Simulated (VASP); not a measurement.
# Si6HO in VASP: further runs

The runs below take Si6HO through work function, with PBE, LDA.

Everything below comes from runs of VASP 6.6.1. Logs are shortened: lines on timing, memory, paths and dates and some standing lists are left out, and cuts for length are marked.

### 1 Starting point

The cell holds a slab with vacuum, 16 atoms: a = 3.840 Å, b = 3.840 Å, c = 34.464 Å, α = 90.00°, β = 90.00°, γ = 120.00°.

### 2 Work function, PBE

Contents of INCAR:

```
SYSTEM = Si6HO
ALGO     = Normal         ! electronic algorithm
EDIFF    = 1E-6           ! SCF threshold, eV
ENCUT    = 400            ! plane-wave cutoff, eV
GGA      = PE             ! functional
ISIF     = 2              ! what is computed and relaxed
ISMEAR   = 0              ! smearing method
LASPH    = .True.         ! aspherical terms in the spheres
LCHARG   = .True.         ! write CHGCAR
LELF     = .True.         ! ELF
LREAL    = .False.        ! projectors in reciprocal space
LVACPOTAV= .True.       
LVHAR    = .True.       
LWAVE    = .False.        ! write WAVECAR
NELM     = 60             ! most SCF steps
PREC     = Accurate       ! precision mode
SIGMA    = 0.02           ! smearing width, eV
```

Contents of KPOINTS:

```
k-points
0
Gamma
  8 8 1
  0 0 0
```

Contents of POSCAR:

```
Si6HO
1.0
    3.8400000000      0.0000000000      0.0000000000
   -1.9200000000      3.3255380000      0.0000000000
    0.0000000000      0.0000000000     34.4640000000
Si O H
12 2 2
Direct
    0.0163820000      0.9988090000      0.2602600000
    0.3510040000      0.6678730000      0.2828300000
    0.3454070000      0.6725160000      0.3513940000
    0.6799330000      0.3404630000      0.3745040000
    0.6711210000      0.3352680000      0.4429980000
    0.0040059000      0.0014930000      0.4658450000
    0.0022816000      0.9990580000      0.5340980000
    0.3354080000      0.6652700000      0.5569830000
    0.3372200000      0.6608770000      0.6254860000
    0.6707560000      0.3285490000      0.6485940000
    0.6846240000      0.3350530000      0.7172300000
    0.0191400000      0.0043876000      0.7397880000
    0.9975360000      0.0316880000      0.7886460000
    0.9654830000      0.9662450000      0.2114820000
    0.2052580000      0.0091501000      0.8026290000
    0.2132610000      0.0434410000      0.1972310000
```

Potentials or basis: VASP PAW PBE potentials, release 64 (Si, O, H).

The run is started by

```console
$ cat potpaw_PBE.64/Si/POTCAR potpaw_PBE.64/O/POTCAR potpaw_PBE.64/H/POTCAR > POTCAR
$ mpirun -np 1 vasp_std > vasp.out
```

OUTCAR:

```text
SYSTEM = Si6HO
   EDIFF = 1E-6
   ENCUT = 400
   GGA = PE
   ISIF = 2
   ISMEAR = 0
   LASPH = .True.
   LREAL = .False.
   NELM = 60
   PREC = Accurate

 ion  position               nearest neighbor table
   1  0.016  0.999  0.260-  14 1.69   2 2.35   2 2.35   2 2.36
   2  0.351  0.668  0.283-   1 2.35   1 2.35   1 2.36   3 2.36
   3  0.345  0.673  0.351-   4 2.35   4 2.36   4 2.36   2 2.36
   4  0.680  0.340  0.375-   3 2.35   3 2.36   3 2.36   5 2.36
   5  0.671  0.335  0.443-   6 2.35   6 2.35   6 2.35   4 2.36
   6  0.004  0.001  0.466-   5 2.35   7 2.35   5 2.35   5 2.35
   7  0.002  0.999  0.534-   8 2.35   6 2.35   8 2.35   8 2.35
   8  0.335  0.665  0.557-   7 2.35   7 2.35   7 2.35   9 2.36
   9  0.337  0.661  0.625-  10 2.35  10 2.36  10 2.36   8 2.36
  10  0.671  0.329  0.649-   9 2.35   9 2.36   9 2.36  11 2.37
  11  0.685  0.335  0.717-  12 2.34  12 2.35  12 2.36  10 2.37
  12  0.019  0.004  0.740-  13 1.69  11 2.34  11 2.35  11 2.36
  13  0.998  0.032  0.789-  15 0.97  12 1.69
  14  0.965  0.966  0.211-  16 0.98   1 1.69
  15  0.205  0.009  0.803-  13 0.97
  16  0.213  0.043  0.197-  14 0.98

  LATTYP: Found a hexagonal cell.
 ALAT       =     3.8400000000
 C/A-ratio  =     8.9750000000

  Lattice vectors:

 A1 = (   3.8400000000,   0.0000000000,   0.0000000000)
 A2 = (  -1.9200000000,   3.3255380000,   0.0000000000)
 A3 = (   0.0000000000,   0.0000000000,  34.4640000000)

Analysis of symmetry for initial positions (statically):
=====================================================================
 Subroutine PRICEL returns:
 Original cell was already a primitive cell.

 Routine SETGRP: Setting up the symmetry group for a
 hexagonal supercell.

 Subroutine GETGRP returns: Found  1 space group operations
 (whereof  1 operations were pure point group operations)
 out of a pool of 24 trial point group operations.

The static configuration has the point symmetry C_1 .

Analysis of symmetry for dynamics (positions and initial velocities):
=====================================================================
 Subroutine PRICEL returns:
 Original cell was already a primitive cell.

 Routine SETGRP: Setting up the symmetry group for a
 hexagonal supercell.

 Subroutine GETGRP returns: Found  1 space group operations
 (whereof  1 operations were pure point group operations)
 out of a pool of 24 trial point group operations.

The dynamic configuration has the point symmetry C_1 .

 Subroutine INISYM returns: Found  1 space group operations
 (whereof  1 operations are pure point group operations),
 and found     1 'primitive' translations

----------------------------------------------------------------------------------------

                                     Primitive cell

  volume of cell :     440.1076

  direct lattice vectors                    reciprocal lattice vectors
     3.840000000  0.000000000  0.000000000     0.260416667  0.150351612  0.000000000
    -1.920000000  3.325538000  0.000000000     0.000000000  0.300703225  0.000000000
     0.000000000  0.000000000 34.464000000     0.000000000  0.000000000  0.029015785

  length of vectors
     3.840000000  3.840000389 34.464000000     0.300703255  0.300703225  0.029015785

  position of ions in fractional coordinates (direct lattice)
     0.016382000  0.998809000  0.260260000
     0.351004000  0.667873000  0.282830000
     0.345407000  0.672516000  0.351394000
     0.679933000  0.340463000  0.374504000
     0.671121000  0.335268000  0.442998000
     0.004005900  0.001493000  0.465845000
[... 8 lines left out ...]
     0.205258000  0.009150100  0.802629000
     0.213261000  0.043441000  0.197231000

  ion indices of the primitive-cell ions
   primitive index   ion index
                 1           1
                 2           2
                 3           3
                 4           4
                 5           5
                 6           6
[... 8 lines left out ...]
                15          15
                16          16

----------------------------------------------------------------------------------------

 KPOINTS: k-points

Automatic generation of k-mesh.
 Grid dimensions read from file:
 generate k-points for:    8    8    1

 Generating k-lattice:

  Cartesian coordinates                     Fractional coordinates (reciprocal lattice)
     0.032552083  0.018793952  0.000000000     0.125000000  0.000000000  0.000000000
     0.000000000  0.037587903  0.000000000     0.000000000  0.125000000  0.000000000
     0.000000000  0.000000000  0.029015785     0.000000000  0.000000000  1.000000000

  Length of vectors
     0.037587907  0.037587903  0.029015785

  Shift w.r.t. Gamma in fractional coordinates (k-lattice)
     0.000000000  0.000000000  0.000000000

 Subroutine IBZKPT returns following result:
 ===========================================

 Found     34 irreducible k-points:

 Following reciprocal coordinates:
            Coordinates               Weight
  0.000000  0.000000  0.000000      1.000000
  0.125000 -0.000000  0.000000      2.000000
  0.000000  0.125000  0.000000      2.000000
 -0.125000  0.125000  0.000000      2.000000
  0.250000 -0.000000  0.000000      2.000000
  0.000000  0.250000  0.000000      2.000000
[... 16 lines left out ...]
  0.375000  0.125000  0.000000      2.000000
 -0.125000  0.500000  0.000000      2.000000
 [... further k-points ...]
   k-points           NKPTS =     34   k-points in BZ     NKDIM =     34   number of bands    NBANDS=     40
   number of dos      NEDOS =    301   number of ions     NIONS =     16
   total plane-waves  NPLWV = 188160
   dimension x,y,z NGX =    28 NGY =   28 NGZ =  240
   dimension x,y,z NGXF=    56 NGYF=   56 NGZF=  480
   ions per type =              12   2   2
   NGX,Y,Z   is equivalent  to a cutoff of  12.12, 12.12, 11.58 a.u.
   NGXF,Y,Z  is equivalent  to a cutoff of  24.24, 24.24, 23.15 a.u.
 SYSTEM =  Si6HO
   PREC   = accura    normal or accurate (medium, high low for compatibility)
   ISTART =      0    job   : 0-new  1-cont  2-samecut
   ICHARG =      2    charge: 1-file 2-atom 10-const
   ISPIN  =      1    spin polarized calculation?
   LNONCOLLINEAR =      F non collinear calculations
   LSORBIT =      F    spin-orbit coupling
   LASPH  =      T    aspherical Exc in radial PAW
   ENCUT  =  400.0 eV  29.40 Ry    5.42 a.u.   6.26  6.26 56.20*2*pi/ulx,y,z
   NELM   =     60;   NELMIN=  2; NELMDL= -5     # of ELM steps
   EDIFF  = 0.1E-05   stopping-criterion for ELM
   LREAL  =      F    real-space projection
[... 7 lines left out ...]
   TEBEG  =    0.0;   TEEND  =   0.0 temperature during run
   PSTRESS=    0.0 pullay stress
   NELECT =      62.0000    total number of electrons
   NUPDOWN=      -1.0000    fix difference up-down
   EMIN   =  10.00;   EMAX   =-10.00  energy-range for DOS
   EFERMI =   0.00;   METHOD = LEGACY
   ISMEAR =     0;   SIGMA  =   0.02  broadening in eV -4-tet -1-fermi 0-gaus
   EFERMI_NEDOS =   21; number of points for ismear=-14 and -15
   IALGO  =     38    algorithm
   IMIX   =      4    mixing-type and parameters
     AMIX     =   0.40;   BMIX     =  1.00
     AMIX_MAG =   1.60;   BMIX_MAG =  1.00
  volume/ion in A,a.u.               =      27.51       185.62
  Fermi-wavevector in a.u.,A,eV,Ry     =   0.851829  1.609724  9.872561  0.725613
  Thomas-Fermi vector in A             =   1.968023
   LORBIT       =      0    0 simple, 1 ext, 2 COOP (PROOUT), +10 PAW based schemes
   GGA     = PE    functional components
   LHFCALC =     F    Hartree Fock is set to
   AEXX    =    0.0000 exact exchange contribution
   IVDW    =     0    specifies the selected vdW correction
   LEPSILON=     F    determine dielectric tensor
   LRPA    =     F    only Hartree local field effects (RPA)
 non-spin polarized calculation
 Gauss-broadening in eV      SIGMA  =   0.02
  energy-cutoff  :      400.00
  volume of cell :      440.11
 maximum number of plane-waves:      8057
 NGX is ok and might be reduce to    28
   NGX = 13   NGY = 13   NGZ =113

 number of electron      62.0000009 magnetization

 Free energy of the ion-electron system (eV)
  ---------------------------------------------------
  ext. energy  EPLUGINS =         0.00000000
  ---------------------------------------------------
  free energy    TOTEN  =       -87.61388946 eV

  energy without entropy =      -87.61388946  energy(sigma->0) =      -87.61388946

 E-fermi :   1.7456     XC(G=0):  -6.0990

 val. band max:        1.6249334345   @ k =   0.0000   0.0000   0.0000
 cond. band min:       2.3301115621   @ k =   0.0000   0.5000   0.0000
 fundamental gap:      0.7051781276
 Fermi energy:         1.7456008151

 k-point     1 :       0.0000    0.0000    0.0000
  band No.  band energies     occupation
      1     -19.0554      2.00000
      2     -19.0544      2.00000
      3     -10.3171      2.00000
      4     -10.0629      2.00000
      5      -9.7144      2.00000
      6      -9.2707      2.00000
[... 32 lines left out ...]
     39       4.3119      0.00000
     40       4.7113      0.00000

 k-point     2 :       0.1250   -0.0000    0.0000
  band No.  band energies     occupation
      1     -19.0444      2.00000
      2     -19.0430      2.00000
      3     -10.1364      2.00000
      4      -9.8856      2.00000
      5      -9.5436      2.00000
      6      -9.1089      2.00000
[... 32 lines left out ...]
     39       4.6649      0.00000
     40       4.6924      0.00000

 k-point     3 :       0.0000    0.1250    0.0000
  band No.  band energies     occupation
      1     -19.0458      2.00000
      2     -19.0445      2.00000
      3     -10.1363      2.00000
      4      -9.8857      2.00000
      5      -9.5435      2.00000
      6      -9.1082      2.00000
[... 32 lines left out ...]
     39       4.6504      0.00000
     40       4.7592      0.00000

 k-point     4 :      -0.1250    0.1250    0.0000
  band No.  band energies     occupation
      1     -19.0441      2.00000
      2     -19.0438      2.00000
      3     -10.1364      2.00000
      4      -9.8856      2.00000
      5      -9.5435      2.00000
      6      -9.1085      2.00000
[... 32 lines left out ...]
     39       4.6609      0.00000
     40       4.7015      0.00000
[... 772 lines left out ...]
     39       4.7521      0.00000
     40       5.0013      0.00000

 k-point    23 :       0.3750    0.1250    0.0000
  band No.  band energies     occupation
      1     -18.9846      2.00000
      2     -18.9807      2.00000
      3      -8.2041      2.00000
      4      -8.0824      2.00000
      5      -7.9145      2.00000
      6      -7.6961      2.00000
[... 32 lines left out ...]
     39       4.4683      0.00000
     40       4.7812      0.00000

 k-point    24 :      -0.1250    0.5000    0.0000
  band No.  band energies     occupation
      1     -18.9910      2.00000
      2     -18.9891      2.00000
      3      -8.2011      2.00000
      4      -8.0791      2.00000
      5      -7.9262      2.00000
      6      -7.6894      2.00000
[... 32 lines left out ...]
     39       4.4173      0.00000
     40       4.8078      0.00000

 [... further k-points ...]
[... 5 lines left out ...]
  --------------------------------------------------------------------------------------
  -------------------------------------------------------------------------------------
  Total        1.3242501      1.2167722     -0.3834035     -0.0624786     -0.2383866      0.1500993
  in kB        4.8208296      4.4295646     -1.3957506     -0.2274484     -0.8678280      0.5464247
  external PRESSURE =       2.6182145 kB  Pullay stress =       0.0000000 kB

 VOLUME and BASIS-vectors are now :
 -----------------------------------------------------------------------------
  energy-cutoff  :      400.00
  volume of cell :      440.11
      direct lattice vectors                 reciprocal lattice vectors
     3.840000000  0.000000000  0.000000000     0.260416667  0.150351612  0.000000000
    -1.920000000  3.325538000  0.000000000     0.000000000  0.300703225  0.000000000
     0.000000000  0.000000000 34.464000000     0.000000000  0.000000000  0.029015785

 POSITION                                       TOTAL-FORCE (eV/Angst)
 -----------------------------------------------------------------------------------
     -1.85481      3.32158      8.96960        -0.080875     -0.024307     -0.075910
      0.06554      2.22104      9.74745         0.008083     -0.036243      0.037792
      0.03513      2.23648     12.11044         0.064031      0.045644      0.015502
      1.95725      1.13222     12.90691        -0.056300     -0.067954     -0.027211
      1.93339      1.11495     15.26748         0.021529     -0.000562     -0.054187
      0.01252      0.00497     16.05488         0.007785      0.003672     -0.029857
[... 8 lines left out ...]
      0.77062      0.03043     27.66181         0.089356     -0.048618      0.071148
      0.73552      0.14446      6.79737        -0.050344      0.009666      0.018727
 -----------------------------------------------------------------------------------
    total drift:                               -0.000002      0.000180     -0.000206

  FREE ENERGIE OF THE ION-ELECTRON SYSTEM (eV)
  ---------------------------------------------------
  free  energy   TOTEN  =       -87.6138894633 eV

  energy  without entropy=      -87.6138894633  energy(sigma->0) =      -87.61388946
```

Run time: 8.9 min. Hardware: 1 thread of AMD EPYC 9R45 (Zen 5), shared host; peak memory 0.61 GiB.

What came out:

```yaml
Free_energy: -87.6139 eV
Largest_force: 0.151 eV/Å
Band_gap_on_the_k_mesh: 0.71 eV, indirect (least direct gap 1.34 eV)
```

Forces on the atoms (eV/Å):
```
Si  -0.081 -0.024 -0.076
Si   0.008 -0.036  0.038
Si   0.064  0.046  0.016
Si  -0.056 -0.068 -0.027
Si   0.022 -0.001 -0.054
Si   0.008  0.004 -0.030
Si   0.006 -0.004  0.040
Si   0.022  0.004  0.047
Si  -0.034  0.054  0.026
Si   0.047 -0.034  0.003
Si  -0.003  0.044 -0.066
Si  -0.080  0.005  0.128
O   -0.043 -0.004 -0.115
O    0.082  0.054 -0.020
H    0.089 -0.049  0.071
H   -0.050  0.010  0.019
```

Levels at points of the mesh, in eV from the valence-band top:
```csv
k point,band 27,band 28,band 29,band 30,band 31,band 32,band 33,band 34,band 35,band 36
"(0.00, 0.00, 0.00)",-0.44,-0.22,-0.11,-0.07,0.00,1.34,1.42,1.60,1.82,2.15
"(0.50, 0.00, 0.00)",-2.17,-1.74,-1.67,-1.30,-1.18,0.71,0.93,1.02,1.30,1.68
"(0.00, 0.50, 0.00)",-2.24,-1.84,-1.65,-1.45,-1.30,0.71,0.91,1.02,1.26,1.67
"(0.50, 0.50, 0.00)",-2.18,-1.76,-1.66,-1.34,-1.21,0.71,0.93,1.02,1.29,1.68
```

Caveat: the cutoff is under 1.25 times the usual one of these potentials, so pressure, stress and relaxed cells hold a basis-set (Pulay) error.

[end of part 1 of 2]
